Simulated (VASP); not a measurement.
Level of theory: LDA (Ceperley-Alder, Perdew-Zunger) with spin-orbit coupling, VASP's LDA PAW potentials (set 64) (plane waves; VASP).

VASP ran on this input.

File KPOINTS:
```
Automatic mesh
0
Gamma
7 7 5
0 0 0
```

INCAR:
```
ALGO = Normal
EDIFF = 1E-6
ENCUT = 300
GGA_COMPAT = .False.
ISIF = 2
ISMEAR = 0
LASPH = .True.
LCHARG = .False.
LMAXMIX = 6
LNONCOLLINEAR = .True.
LORBIT = 11
LREAL = .False.
LSORBIT = .True.
LWAVE = .False.
MAGMOM = 0.0 0.0 0.0 0.0 0.0 0.0 0.0 0.0 0.0
NELM = 100
PREC = Accurate
SIGMA = 0.05
SYSTEM = PtTe2
```

POSCAR:
```
PtTe2
1
    2.0150000000    -3.4900820000     0.0000000000
    2.0150000000     3.4900820000     0.0000000000
    0.0000000000     0.0000000000     5.2200000000
Te Pt
2 1
Direct
  0.3333330000   0.6666670000   0.2540000000
  0.6666670000   0.3333330000   0.7460000000
  0.0000000000   0.0000000000   0.0000000000
```

POTCAR, in this order: Te Pt (LDA.64 set). Program: vasp_ncl.

Q: Estimate the energy per atom (σ→0), band gap (on the k-mesh).

A: 
```json
{
  "energy per atom (σ→0)": "-5.636 eV/atom",
  "band gap (on the k-mesh)": "none (metal, semimetal or under 0.01 eV)"
}
```

### OSZICAR
```
...
DAV:   8    -0.169168732451E+02    0.27103E-01   -0.70768E-02  2100   0.181E+00    0.147E+00
DAV:   9    -0.169106863888E+02    0.61869E-02   -0.15814E-02  1998   0.129E+00    0.623E-01
DAV:  10    -0.169107184154E+02   -0.32027E-04   -0.19074E-03  2192   0.280E-01    0.219E-01
DAV:  11    -0.169106917070E+02    0.26708E-04   -0.17669E-04  2028   0.977E-02    0.716E-02
DAV:  12    -0.169106870096E+02    0.46973E-05   -0.42455E-05  2208   0.500E-02    0.307E-02
DAV:  13    -0.169106841786E+02    0.28310E-05   -0.31961E-06  1972   0.119E-02    0.816E-03
DAV:  14    -0.169106843705E+02   -0.19184E-06   -0.52992E-07  1130   0.448E-03
   1 F= -.16910684E+02 E0= -.16909169E+02  d E =-.303100E-02  mag=    -0.0000     0.0000     0.0000
```

The structure is a typed PtTe2 crystal (P-3m1). The cell was not relaxed at this level. The run is one of a series of settings (GGA_COMPAT = .FALSE., LNONCOLLINEAR = .TRUE., LSORBIT = .TRUE., MAGMOM = 0.0 0.0 0.0 0.0 0.0 0.0 0.0 0.0 0.0, program vasp_ncl against the base run), some of them coarse on purpose.
